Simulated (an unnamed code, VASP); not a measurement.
**Cross-check of Al20Se between VASP and the unnamed code**

Aim: how closely do two programs agree when they are given the same cell, functional and k mesh? Of the first pair: The cell is taken from a series of runs on this material, whose earlier steps may have relaxed, scaled, displaced or heated it; both programs get it as it stands.

Calculated with the unnamed code; plane waves, with VASP 6.6.1 beside it; PBE.

### Step 1. Starting point

The cell holds 21 atoms: 1 Se and 20 Al. Its edges and angles: a = 5.713 Å, b = 5.713 Å, c = 25.430 Å, α = 90.0°, β = 90.0°, γ = 90.0°. It derives from Al. As first built, before any earlier steps moved the atoms or strained the cell (in the runner's words): kind adsorbate; added Se; site ontop; coverage_ml 0.25; cell 2x2; faces one. Vacuum lies along c.

### Step 2. The unnamed code: single point, PBE, pair 1

The unnamed code runs on its default PAW (the set named soft_2) files.

With cell and atoms fixed, the geometry can't cause a difference; cores, projectors, grids and the points listed under the comparison can.

input.yaml reads:

```yaml
crystal:
  lattice:
    - [5.713422792, 0.0, 0.0]
    - [0.0, 5.713422792, 0.0]
    - [0.0, 0.0, 25.43]
  atoms:
    - { symbol: Se, position: [0.2478417124, 0.0, 0.6872638886] }
    - { symbol: Al, position: [-0.0135577647, 0.0, 0.6134278352] }
    - { symbol: Al, position: [0.51068196, 0.0, 0.613486198] }
    - { symbol: Al, position: [-0.003504545, 0.5, 0.6134024736] }
    - { symbol: Al, position: [0.5060146044, 0.5, 0.6133461046] }
    - { symbol: Al, position: [0.2500518668, 0.2463892097, 0.5338502922] }
    - { symbol: Al, position: [0.7502919894, 0.252762261, 0.5323125422] }
    - { symbol: Al, position: [0.2500518668, 0.7536107903, 0.5338502922] }
    - { symbol: Al, position: [0.7502919894, 0.747237739, 0.5323125422] }
    - { symbol: Al, position: [0.0, 0.0, 0.453794731] }
    - { symbol: Al, position: [0.5, 0.0, 0.453794731] }
    - { symbol: Al, position: [0.0, 0.5, 0.453794731] }
    - { symbol: Al, position: [0.5, 0.5, 0.453794731] }
    - { symbol: Al, position: [0.25, 0.25, 0.374360991] }
    - { symbol: Al, position: [0.75, 0.25, 0.374360991] }
    - { symbol: Al, position: [0.25, 0.75, 0.374360991] }
    - { symbol: Al, position: [0.75, 0.75, 0.374360991] }
    - { symbol: Al, position: [0.0, 0.0, 0.294927251] }
    - { symbol: Al, position: [0.5, 0.0, 0.294927251] }
    - { symbol: Al, position: [0.0, 0.5, 0.294927251] }
    - { symbol: Al, position: [0.5, 0.5, 0.294927251] }
kpoints:
  mp_grid: { grid: [8, 8, 1] }
scf:
  occupations: { method: fermi_dirac, width: 0.05 }
  n_extra_bands: 23
hamiltonian:
  xc: pbe
  pseudopotentials: { kind: paw }
output:
  forces: true
  write_potential: true
  volumetric_format: []
  efg: { contact_densities: true }
  dos:
    projected:
      site_lists:
        adsorbate: [0]
        layer_1: [1, 2, 3, 4]
        layer_2: [5, 6, 7, 8]
        layer_3: [9, 10, 11, 12]
        other_layers: [13, 14, 15, 16, 17, 18, 19, 20]
    de: 0.05
    e_range: [-30, 12]
    method: { smearing: { sigma: 0.15, scheme: gaussian } }
  eigenstates:
    kpoints:
      - [0.0, 0.0, 0.0]
      - [-0.07142857, -0.07142857, 0.0]
      - [-0.14285714, -0.14285714, 0.0]
      - [-0.21428571, -0.21428571, 0.0]
      - [-0.28571429, -0.28571429, 0.0]
      - [-0.35714286, -0.35714286, 0.0]
      - [-0.42857143, -0.42857143, 0.0]
      - [0.5, 0.5, 0.0]
      - [0.42857143, 0.42857143, 0.0]
      - [0.35714286, 0.35714286, 0.0]
      - [0.28571429, 0.28571429, 0.0]
      - [0.21428571, 0.21428571, 0.0]
      - [0.14285714, 0.14285714, 0.0]
      - [0.07142857, 0.07142857, 0.0]
      - [0.1, 0.0, 0.0]
      - [0.2, 0.0, 0.0]
      - [0.3, 0.0, 0.0]
      - [0.4, 0.0, 0.0]
      - [0.5, 0.0, 0.0]
      - [-0.4, 0.0, 0.0]
      - [-0.3, 0.0, 0.0]
      - [-0.2, 0.0, 0.0]
      - [-0.1, 0.0, 0.0]
      - [0.0, 0.1, 0.0]
      - [0.0, 0.2, 0.0]
      - [0.0, 0.3, 0.0]
      - [0.0, 0.4, 0.0]
      - [0.0, 0.5, 0.0]
      - [0.0, -0.4, 0.0]
      - [0.0, -0.3, 0.0]
      - [0.0, -0.2, 0.0]
      - [0.0, -0.1, 0.0]
    e_range: [-8.0, 4.0]
    unfold:
      supercell_matrix: [[2, 0, 0], [0, 2, 0], [0, 0, 1]]
      layers:
        axis: 3
        edges: [0.137633, 0.427054, 0.427154, 0.573496, 0.573596, 0.844556]
efield:
  axis: 3
  dipole_correction: true
```

Command:

```bash
> dft run input.yaml --threads 4 --pin off --max-ram 12288MiB --backend cpu --events-out ev --progress --plain --runs-dir out
```

Numbers of over 12 decimals in the logs are rounded to 6 here.

The program printed:

```text
scf.n_extra_bands = 23 over 38 filled bands (N_el = 76.0): the run solves 61 bands
Engine: dft, aarch64-unknown-linux-gnu
Pseudopotentials: kind: paw
Pseudopotential: Se, paw, valence charge 16, recommended cutoff 420 eV (normal), Se.paw
Pseudopotential: Al, paw, valence charge 3, recommended cutoff 420 eV (normal), Al.paw
Functional definition: PBE
  parameter kappa = 0.804
  parameter beta = 0.066725
  exchange = pbe_x(kappa = kappa, mu = beta*pi^2/3)
  correlation = pbe_c(beta = beta)
Crystal: 21 atoms, lattice volume = 830.117 Å³
Basis set: ecut = 420 eV, 16329 PW (Γ), exchange–correlation on 80×80×360 points (8 copies of the dense FFT grid, shifted against one another)
Bands: 61, of which v1, the nominal top of the filled ones, is band 38 counted from 1 (37 counted from 0)
Symmetry: 2 space group operations
Space group: Pm (ITA 6), of the structure as read, at distance tolerance 9.4e-5 Å
k-points: 25 of 64 (time reversal used)
Non-local potential: Se, projectors of the file, l = 0: 2, l = 1: 2, l = 2: 3, l = 3: 1
Non-local potential: Al, projectors of the file, l = 0: 2, l = 1: 2, l = 2: 1
PAW form: soft (Blöchl's): semilocal exchange-correlation on the pseudo side does not see the compensation charge
PAW one-centre angular grid: Se, 590 points (default); XC on 64 Gauss nodes
PAW one-centre angular grid: Al, 110 points (default); XC on 64 Gauss nodes
Initial density: superposition of atomic densities (neutral atoms: chi_scale 0, normalization atom), corrected by the library's trained network
Initial wavefunctions: pseudopotential atomic-orbital guess
Functional: x = pbe(κ = 0.804, μ = 0.219515), c = pbe(β = 0.066725)
SCF iter   1: F=—  HF=-16216.643867 eV  |F-HF|=—  |Δ(HF+E_count)|=         —  Δρ=2.25e-3  dr2=9.96e-1  ethr=1.77e-3  p=-0.171 e·Å  D=-3.74e-2 V/Å  ΔV_dip=0.95 eV  dr2_dipole=6.53e-1  V_vac-E_F(+/−)=5.03/4.09 eV  ⟨swp⟩=8.0  Hψ=8020  notcnv=0  defer=127
efield: sawtooth ramp at fractional position 0.9411 (placed from the atoms, in the widest stretch of the axis that holds none; the zero of the levels goes with the place), width 0.1000; the density the first Hamiltonian is built on has a dipole p = -0.171 e·Å; the dipole correction subtracts the counter field D = -3.74e-2 V/Å, which shifts the + side's vacuum level by +0.95 eV against the − side's; the planar-averaged density in the ramp window peaks in size at 1.1e-4 e/Å³
preconditioner: auto → LDOS  [metal: Δε(μ)=0.028 eV  Ē_g=6.669 eV  σ=0.050 eV  W_gap=0.14  n_scr=86 (ndim 8)  ℏωp=10.5 eV  f_vac=0.472  D(μ)=9.28/eV (n_scr^D=38)  β→1.0]
SCF iter   2: F=—  HF=-16216.606197 eV  |F-HF|=—  |Δ(HF+E_count)|=   3.77e-2  Δρ=6.17e-4  dr2=6.50e-3  ethr=1.31e-3  p=-0.097 e·Å  D=-2.12e-2 V/Å  ΔV_dip=0.54 eV  dr2_dipole=7.08e-4  V_vac-E_F(+/−)=4.86/4.32 eV  ⟨swp⟩=1.2  Hψ=1786  notcnv=0  defer=161
SCF iter   3: F=—  HF=-16216.606839 eV  |F-HF|=—  |Δ(HF+E_count)|=   6.42e-4  Δρ=1.85e-4  dr2=1.21e-3  ethr=8.55e-6  p=-0.096 e·Å  D=-2.09e-2 V/Å  ΔV_dip=0.53 eV  dr2_dipole=3.19e-4  V_vac-E_F(+/−)=4.84/4.31 eV  ⟨swp⟩=2.4  Hψ=2177  notcnv=0  defer=247
SCF iter   4: F=—  HF=-16216.606802 eV  |F-HF|=—  |Δ(HF+E_count)|=   3.65e-5  Δρ=6.85e-5  dr2=1.22e-4  ethr=1.59e-6  p=-0.096 e·Å  D=-2.09e-2 V/Å  ΔV_dip=0.53 eV  dr2_dipole=5.43e-6  V_vac-E_F(+/−)=4.84/4.31 eV  ⟨swp⟩=2.2  Hψ=2277  notcnv=0  defer=247
SCF iter   5: F=—  HF=-16216.606783 eV  |F-HF|=—  |Δ(HF+E_count)|=   1.89e-5  Δρ=1.60e-5  dr2=5.62e-6  ethr=1.60e-7  p=-0.095 e·Å  D=-2.08e-2 V/Å  ΔV_dip=0.53 eV  dr2_dipole=1.74e-6  V_vac-E_F(+/−)=4.84/4.31 eV  ⟨swp⟩=2.8  Hψ=2433  notcnv=0  defer=247
SCF iter   6: F=—  HF=-16216.607613 eV  |F-HF|=—  |Δ(HF+E_count)|=   8.30e-4  Δρ=5.62e-6  dr2=4.86e-7  ethr=7.39e-9  p=-0.096 e·Å  D=-2.09e-2 V/Å  ΔV_dip=0.53 eV  dr2_dipole=2.79e-9  V_vac-E_F(+/−)=4.84/4.31 eV  ⟨swp⟩=2.7  Hψ=2494  notcnv=0  defer=247
SCF iter   7: F=-16216.607613 eV  HF=-16216.607613 eV  |F-HF|=6.99e-8  |Δ(HF+E_count)|=   3.89e-7  Δρ=1.51e-6  dr2=2.70e-8  ethr=1.32e-10  p=-0.096 e·Å  D=-2.09e-2 V/Å  ΔV_dip=0.53 eV  dr2_dipole=5.66e-11  V_vac-E_F(+/−)=4.84/4.31 eV  ⟨swp⟩=32.2  Hψ=15915  notcnv=0
SCF 1 converged in 7 iterations: F = -16216.607613 eV  dr2 = 2.70e-8
  greatest PAW one-centre occupation: 1.000 electrons in one spin orbital (limit 2), on the Se atom at site 0 (counted from 0), in its partial waves of l = 2
NSCF: frozen V_eff on 32 k-points
efield: sawtooth ramp at fractional position 0.9411 (kept from the solve that this one continues, or follows in the run), width 0.1000; the density the first Hamiltonian is built on has a dipole p = -0.096 e·Å; the dipole correction subtracts the counter field D = -2.09e-2 V/Å, which shifts the + side's vacuum level by +0.53 eV against the − side's; the planar-averaged density in the ramp window peaks in size at 2.7e-6 e/Å³
[...]
SCF converged after 7 iterations
Free energy (F): -16216.607613 eV
Harris-Foulkes:  -16216.607613 eV  (|F-HF|=6.99e-8)
Internal energy: -16216.532226 eV  (E = F + TS)
E sigma→0 (E₀):  -16216.569920 eV
Entropy (-TS):   -0.075388 eV (-3.590 meV/atom)
Fermi energy:    0.823291 eV
Dipole field:    D = -0.020896 V/Å  (p = -0.095859 e·Å, saw-weighted, corrected)
Work function:   Φ+ = 4.8395 eV   Φ− = 4.3081 eV
Levels:          The Fermi level and band energies are counted from a zero that moves with the ramp; work functions are not
--- Per-component energies (eV) ---
  E_band       = -698.854832
  E_kinetic    = 557.000226
  E_local      = -21472.973676  (includes V_loc(G=0)·N_el)
  E_nonlocal   = -387.006281
  E_hartree    = 10560.640963
  E_xc         = -888.928646
  E_vxc        = -663.815494  (∫ρ·V_xc dr)
  E_paw        = -11257.443082  (= ΣΔE_a)
  E_vpaw       = 146.171629  (= ΣTr[D̂ρ^β])
  E_aug_tail   = -0.000635  (compensation charges beyond the density's cutoff)
  E_efield     = 0.001002  (sawtooth field / dipole correction)
  E_vefield    = 0.484449  (∫n·V_field dr)
  E_ewald      = 6672.177905
  E_smearing   = -0.075388  (= −TS)
  E_closure    = 0.000000  (closes the sum)
  Σ components = -16216.607613   (vs F -16216.607613, Δ=0.00e0)
--- Forces (eV/Å), atoms counted from 1 ---
  atom   1  Se     0.00569505     0.00000000     0.02071591
  atom   2  Al     0.04117257     0.00000000     0.00543110
  atom   3  Al    -0.04361237     0.00000000     0.01488817
  atom   4  Al     0.00260697     0.00000000    -0.01111717
  atom   5  Al    -0.00596743     0.00000000    -0.01329501
  atom   6  Al     0.00421389    -0.00544779     0.07775402
  atom   7  Al    -0.00469014     0.06204926     0.06725591
  atom   8  Al     0.00421389     0.00544779     0.07775402
  atom   9  Al    -0.00469014    -0.06204926     0.06725591
  atom  10  Al     0.09868040     0.00000000     0.00085851
  atom  11  Al    -0.09505578     0.00000000     0.00295291
  atom  12  Al    -0.01531107     0.00000000     0.00486545
  atom  13  Al     0.01399631     0.00000000     0.00484317
  atom  14  Al     0.00017368    -0.03560896     0.04470942
  atom  15  Al    -0.00087177     0.02324126     0.05255712
  atom  16  Al     0.00017368     0.03560896     0.04470942
  atom  17  Al    -0.00087177    -0.02324126     0.05255712
  atom  18  Al    -0.07319019     0.00000000    -0.13672290
  atom  19  Al     0.07340972     0.00000000    -0.13652309
  atom  20  Al     0.01310932     0.00000000    -0.12113959
  atom  21  Al    -0.01318714     0.00000000    -0.12032354
  max |Σ_I F_I| component: 1.31e-5 eV/Å
--- PAW observables at the nuclei: V_zz in 10²¹ V/m², potentials from the cell's mean, atoms counted from 1 ---
  atom   1  Se V_zz =   -10.992459   η = 0.2969   by run symmetry: allowed
            electrostatic potential = -4702.553146 V   contact ρ = 262887.634909 e/Å³
  atom   2  Al V_zz =    -2.088494   η = 0.0128   by run symmetry: allowed
            electrostatic potential = -1221.123401 V   contact ρ = 10086.329503 e/Å³
  atom   3  Al V_zz =    -2.018398   η = 0.0023   by run symmetry: allowed
            electrostatic potential = -1221.123243 V   contact ρ = 10086.347732 e/Å³
  atom   4  Al V_zz =    +1.554875   η = 0.1786   by run symmetry: allowed
            electrostatic potential = -1221.210467 V   contact ρ = 10090.521930 e/Å³
  atom   5  Al V_zz =    +1.515121   η = 0.1613   by run symmetry: allowed
            electrostatic potential = -1221.217245 V   contact ρ = 10090.487984 e/Å³
  atom   6  Al V_zz =    -0.475523   η = 0.4643   by run symmetry: allowed
            electrostatic potential = -1221.197996 V   contact ρ = 10086.637060 e/Å³
  atom   7  Al V_zz =    -0.485197   η = 0.5032   by run symmetry: allowed
            electrostatic potential = -1221.185024 V   contact ρ = 10087.105428 e/Å³
  atom   8  Al V_zz =    -0.475523   η = 0.4643   by run symmetry: allowed
            electrostatic potential = -1221.197996 V   contact ρ = 10086.637060 e/Å³
  atom   9  Al V_zz =    -0.485197   η = 0.5032   by run symmetry: allowed
            electrostatic potential = -1221.185024 V   contact ρ = 10087.105428 e/Å³
  atom  10  Al V_zz =    +0.174186   η = 0.3617   by run symmetry: allowed
            electrostatic potential = -1221.280360 V   contact ρ = 10086.977704 e/Å³
  atom  11  Al V_zz =    +0.179350   η = 0.3660   by run symmetry: allowed
            electrostatic potential = -1221.278735 V   contact ρ = 10086.984765 e/Å³
  atom  12  Al V_zz =    +0.241914   η = 0.6268   by run symmetry: allowed
            electrostatic potential = -1221.291956 V   contact ρ = 10086.983914 e/Å³
  atom  13  Al V_zz =    +0.230266   η = 0.6011   by run symmetry: allowed
            electrostatic potential = -1221.292593 V   contact ρ = 10086.994988 e/Å³
  atom  14  Al V_zz =    -0.191883   η = 0.4954   by run symmetry: allowed
            electrostatic potential = -1221.225336 V   contact ρ = 10086.726546 e/Å³
  atom  15  Al V_zz =    -0.266739   η = 0.1842   by run symmetry: allowed
            electrostatic potential = -1221.236163 V   contact ρ = 10086.736093 e/Å³
  atom  16  Al V_zz =    -0.191883   η = 0.4954   by run symmetry: allowed
            electrostatic potential = -1221.225336 V   contact ρ = 10086.726546 e/Å³
  atom  17  Al V_zz =    -0.266739   η = 0.1842   by run symmetry: allowed
            electrostatic potential = -1221.236163 V   contact ρ = 10086.736093 e/Å³
  atom  18  Al V_zz =    +1.012088   η = 0.0363   by run symmetry: allowed
            electrostatic potential = -1221.247714 V   contact ρ = 10089.798491 e/Å³
  atom  19  Al V_zz =    +1.009644   η = 0.0321   by run symmetry: allowed
            electrostatic potential = -1221.248728 V   contact ρ = 10089.796879 e/Å³
  atom  20  Al V_zz =    +1.062032   η = 0.0447   by run symmetry: allowed
            electrostatic potential = -1221.222651 V   contact ρ = 10089.712949 e/Å³
  atom  21  Al V_zz =    +1.063150   η = 0.0480   by run symmetry: allowed
            electrostatic potential = -1221.222405 V   contact ρ = 10089.709046 e/Å³
--- Band table (eV; the first three rows and the last of 25) ---
  k-point 0: bands = [... 34 lower, -0.4845, -0.3639, -0.1990, 0.2719, 0.4069, 0.5274, 0.7359, 1.1153, ... 19 higher]
  k-point 1: bands = [... 34 lower, -0.0980, -0.0071, 0.1762, 0.2181, 0.3439, 0.7888, 0.9189, 1.3180, ... 19 higher]
  k-point 2: bands = [... 34 lower, -0.4897, -0.0059, 0.2217, 0.9386, 0.9713, 1.3383, 1.3681, 1.4075, ... 19 higher]
  k-point 24: bands = [... 34 lower, 1.0544, 1.0881, 1.1080, 1.1498, 1.3892, 1.4644, 1.6966, 1.6999, ... 19 higher]
```

The job ended after 2.1 min (4 threads of Arm Neoverse V1, shared host; peak memory 2.5 GiB).

(Continued in part 2 of 3.)

[Lines on the potential files, build, host, timing and source positions are cut from VASP's logs without a mark.]

[Logs are printed without paths, hosts, clocks, repeated set-up lines and the standing remarks that a program may print on its own settings, such as how far it seeks lower states.]

[Hosts, paths, dates, database ids (printed as entryN), source tags and the programs' standing remarks are cut or masked in the printed files.]

[VASP runs that did not converge can be left out without a line of their own.]
